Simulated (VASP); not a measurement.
# Ti3Ga (Pm-3m) in VASP: a series of runs, part 2 of 2

VASP 6.6.1.

## Step 3: Single point, PBEsol

This run uses another cell than the first one, of 15.63 Å³/atom.

INCAR

```
SYSTEM = Ti3Ga
PREC = Accurate
ENCUT = 500
EDIFF = 1E-6
ISMEAR = -1
SIGMA = 0.05
LREAL = .False.
LASPH = .True.
NELM = 120
ALGO = Normal
ISIF = 2
LWAVE = .False.
LCHARG = .False.
GGA = PS
NBANDS = 32
GGA_COMPAT = .False.
```

KPOINTS

```
Automatic mesh
0
Gamma
  6 6 6
  0 0 0
```

POSCAR

```
Ti3Ga
1.0
    3.9686134340      0.0000000000      0.0000000000
    0.0000000000      3.9686134340      0.0000000000
    0.0000000000      0.0000000000      3.9686134340
Ga Ti
1 3
Direct
    0.0000000000      0.0000000000      0.0000000000
    0.0000000000      0.5000000000      0.5000000000
    0.5000000000      0.0000000000      0.5000000000
    0.5000000000      0.5000000000      0.0000000000
```

Potentials or basis: VASP PAW PBE potentials, release 64 (Ga_d, Ti_sv).

Started as:

```bash
cat potpaw_PBE.64/Ga_d/POTCAR potpaw_PBE.64/Ti_sv/POTCAR > POTCAR
mpirun -np 1 vasp_std > vasp.out
```

OUTCAR:

```text
SYSTEM = Ti3Ga
   PREC = Accurate
   ENCUT = 500
   EDIFF = 1E-6
   ISMEAR = -1
   LREAL = .False.
   LASPH = .True.
   NELM = 120
   ISIF = 2
   GGA = PS

 ion  position               nearest neighbor table
   1  0.000  0.000  0.000-   2 2.81   3 2.81   4 2.81   2 2.81   3 2.81   2 2.81   4 2.81   2 2.81
                             3 2.81   4 2.81   3 2.81   4 2.81
   2  0.000  0.500  0.500-   1 2.81   3 2.81   4 2.81   1 2.81   4 2.81   1 2.81   3 2.81   1 2.81
                             3 2.81   4 2.81   4 2.81   3 2.81
   3  0.500  0.000  0.500-   1 2.81   2 2.81   4 2.81   1 2.81   4 2.81   2 2.81   4 2.81   4 2.81
                             1 2.81   2 2.81   1 2.81   2 2.81
   4  0.500  0.500  0.000-   1 2.81   2 2.81   3 2.81   2 2.81   3 2.81   1 2.81   3 2.81   3 2.81
                             1 2.81   2 2.81   2 2.81   1 2.81

  LATTYP: Found a simple cubic cell.
 ALAT       =     3.9686134340

  Lattice vectors:

 A1 = (   3.9686134340,   0.0000000000,   0.0000000000)
 A2 = (   0.0000000000,   3.9686134340,   0.0000000000)
 A3 = (   0.0000000000,   0.0000000000,   3.9686134340)

Analysis of symmetry for initial positions (statically):
=====================================================================
 Subroutine PRICEL returns:
 Original cell was already a primitive cell.

 Routine SETGRP: Setting up the symmetry group for a
 simple cubic supercell.

 Subroutine GETGRP returns: Found 48 space group operations
 (whereof 48 operations were pure point group operations)
 out of a pool of 48 trial point group operations.

The static configuration has the point symmetry O_h .

Analysis of symmetry for dynamics (positions and initial velocities):
=====================================================================
 Subroutine PRICEL returns:
 Original cell was already a primitive cell.

 Routine SETGRP: Setting up the symmetry group for a
 simple cubic supercell.

 Subroutine GETGRP returns: Found 48 space group operations
 (whereof 48 operations were pure point group operations)
 out of a pool of 48 trial point group operations.

The dynamic configuration has the point symmetry O_h .

 Subroutine INISYM returns: Found 48 space group operations
 (whereof 48 operations are pure point group operations),
 and found     1 'primitive' translations

----------------------------------------------------------------------------------------

                                     Primitive cell

  volume of cell :      62.5052

  direct lattice vectors                    reciprocal lattice vectors
     3.968613434  0.000000000  0.000000000     0.251977175  0.000000000  0.000000000
     0.000000000  3.968613434  0.000000000     0.000000000  0.251977175  0.000000000
     0.000000000  0.000000000  3.968613434     0.000000000  0.000000000  0.251977175

  length of vectors
     3.968613434  3.968613434  3.968613434     0.251977175  0.251977175  0.251977175

  position of ions in fractional coordinates (direct lattice)
     0.000000000  0.000000000  0.000000000
     0.000000000  0.500000000  0.500000000
     0.500000000  0.000000000  0.500000000
     0.500000000  0.500000000  0.000000000

  ion indices of the primitive-cell ions
   primitive index   ion index
                 1           1
[... 25 lines left out ...]
 Subroutine IBZKPT returns following result:
 ===========================================

 Found     20 irreducible k-points:

 Following reciprocal coordinates:
            Coordinates               Weight
  0.000000  0.000000  0.000000      1.000000
  0.166667  0.000000  0.000000      6.000000
  0.333333  0.000000  0.000000      6.000000
  0.500000  0.000000  0.000000      3.000000
  0.166667  0.166667  0.000000     12.000000
  0.333333  0.166667  0.000000     24.000000
[... 12 lines left out ...]
  0.500000  0.500000  0.333333      6.000000
  0.500000  0.500000  0.500000      1.000000
   k-points           NKPTS =     20   k-points in BZ     NKDIM =     20   number of bands    NBANDS=     32
   number of dos      NEDOS =    301   number of ions     NIONS =      4
   total plane-waves  NPLWV =  27000
   dimension x,y,z NGX =    30 NGY =   30 NGZ =   30
   dimension x,y,z NGXF=    60 NGYF=   60 NGZF=   60
   ions per type =               1   3
   NGX,Y,Z   is equivalent  to a cutoff of  12.57, 12.57, 12.57 a.u.
   NGXF,Y,Z  is equivalent  to a cutoff of  25.13, 25.13, 25.13 a.u.
 SYSTEM =  Ti3Ga
   PREC   = accura    normal or accurate (medium, high low for compatibility)
   ISTART =      0    job   : 0-new  1-cont  2-samecut
   ICHARG =      2    charge: 1-file 2-atom 10-const
   ISPIN  =      1    spin polarized calculation?
   LNONCOLLINEAR =      F non collinear calculations
   LSORBIT =      F    spin-orbit coupling
   LASPH  =      T    aspherical Exc in radial PAW
   ENCUT  =  500.0 eV  36.75 Ry    6.06 a.u.   7.24  7.24  7.24*2*pi/ulx,y,z
   NELM   =    120;   NELMIN=  2; NELMDL= -5     # of ELM steps
   EDIFF  = 0.1E-05   stopping-criterion for ELM
   LREAL  =      F    real-space projection
   EDIFFG = 0.1E-04   stopping-criterion for IOM
   NSW    =      0    number of steps for IOM
   IBRION =     -1    ionic relax: 0-MD 1-quasi-New 2-CG
   NFREE  =      0    steps in history (QN), initial steepest desc. (CG)
   ISIF   =      2    stress and relaxation
   ISYM   =      2    0-nonsym 1-usesym 2-fastsym
   POTIM  = 0.5000    time-step for ionic-motion
   TEBEG  =    0.0;   TEEND  =   0.0 temperature during run
   PSTRESS=    0.0 pullay stress
   NELECT =      49.0000    total number of electrons
   NUPDOWN=      -1.0000    fix difference up-down
   EMIN   =  10.00;   EMAX   =-10.00  energy-range for DOS
   EFERMI =   0.00;   METHOD = LEGACY
   ISMEAR =    -1;   SIGMA  =   0.05  broadening in eV -4-tet -1-fermi 0-gaus
   EFERMI_NEDOS =   21; number of points for ismear=-14 and -15
   IALGO  =     38    algorithm
   IMIX   =      4    mixing-type and parameters
     AMIX     =   0.40;   BMIX     =  1.00
     AMIX_MAG =   1.60;   BMIX_MAG =  1.00
  volume/ion in A,a.u.               =      15.63       105.45
  Fermi-wavevector in a.u.,A,eV,Ry     =   1.509506  2.852552 31.002332  2.278607
  Thomas-Fermi vector in A             =   2.619819
   LORBIT       =      0    0 simple, 1 ext, 2 COOP (PROOUT), +10 PAW based schemes
   GGA     = PS    functional components
   LHFCALC =     F    Hartree Fock is set to
   AEXX    =    0.0000 exact exchange contribution
   IVDW    =     0    specifies the selected vdW correction
   LEPSILON=     F    determine dielectric tensor
   LRPA    =     F    only Hartree local field effects (RPA)
 non-spin polarized calculation
  energy-cutoff  :      500.00
  volume of cell :       62.51
 maximum number of plane-waves:      1622
 NGX is ok and might be reduce to    30
   NGX = 15   NGY = 15   NGZ = 15

 number of electron      48.9999982 magnetization

 Free energy of the ion-electron system (eV)
  ---------------------------------------------------
  ext. energy  EPLUGINS =         0.00000000
  ---------------------------------------------------
  free energy    TOTEN  =       -29.78767357 eV

  energy without entropy =      -29.75410354  energy(sigma->0) =      -29.77088856

 E-fermi :   8.6913     XC(G=0): -12.1451

 val. band max:        8.6908471406   @ k =   0.5000   0.1667   0.1667
 cond. band min:       8.6992800734   @ k =   0.3333   0.1667   0.1667
 fundamental gap:      0.0084329327
 Fermi energy:         8.6912713390

 k-point     1 :       0.0000    0.0000    0.0000
  band No.  band energies     occupation
      1     -47.6919      2.00000
      2     -47.5031      2.00000
      3     -47.5031      2.00000
      4     -24.2809      2.00000
      5     -24.2809      2.00000
      6     -24.2809      2.00000
[... 689 lines left out ...]
     31      10.5743      0.00000
     32      11.1332      0.00000

------------------------ aborting loop because EDIFF is reached ----------------------------------------

  FORCE on cell =-STRESS in cart. coord.  units (eV):
  Direction    XX          YY          ZZ          XY          YZ          ZX
  --------------------------------------------------------------------------------------
  -------------------------------------------------------------------------------------
  Total       -0.0564067     -0.0564067     -0.0564067     -0.0000000      0.0000000      0.0000000
  in kB       -1.4458550     -1.4458550     -1.4458550     -0.0000000      0.0000000      0.0000000
  external PRESSURE =      -1.4458550 kB  Pullay stress =       0.0000000 kB

 VOLUME and BASIS-vectors are now :
 -----------------------------------------------------------------------------
  energy-cutoff  :      500.00
  volume of cell :       62.51
      direct lattice vectors                 reciprocal lattice vectors
     3.968613434  0.000000000  0.000000000     0.251977175  0.000000000  0.000000000
     0.000000000  3.968613434  0.000000000     0.000000000  0.251977175  0.000000000
     0.000000000  0.000000000  3.968613434     0.000000000  0.000000000  0.251977175

 POSITION                                       TOTAL-FORCE (eV/Angst)
 -----------------------------------------------------------------------------------
      0.00000      0.00000      0.00000         0.000000      0.000000      0.000000
      0.00000      1.98431      1.98431         0.000000      0.000000      0.000000
      1.98431      0.00000      1.98431         0.000000      0.000000      0.000000
      1.98431      1.98431      0.00000         0.000000      0.000000      0.000000
 -----------------------------------------------------------------------------------
    total drift:                                0.000000      0.000000     -0.000000

  FREE ENERGIE OF THE ION-ELECTRON SYSTEM (eV)
  ---------------------------------------------------
  free  energy   TOTEN  =       -29.7876735713 eV

  energy  without entropy=      -29.7541035390  energy(sigma->0) =      -29.77088856
```

Run time: 42 s. Hardware: 1 thread of Intel Xeon (Emerald Rapids), shared host; peak memory 0.18 GiB.

Results:

| Property | Result |
| --- | --- |
| Free energy | -29.7877 eV |
| Pressure | -0.1 GPa |
| Band gap on the k mesh | zero (an odd number of electrons rules out a gap without spin polarisation) |

Caveat: the PAW data sets were made with another functional, which shifts forces and pressure a little.

The gap in the log of VASP goes by the Fermi energy; the results here count the filled bands.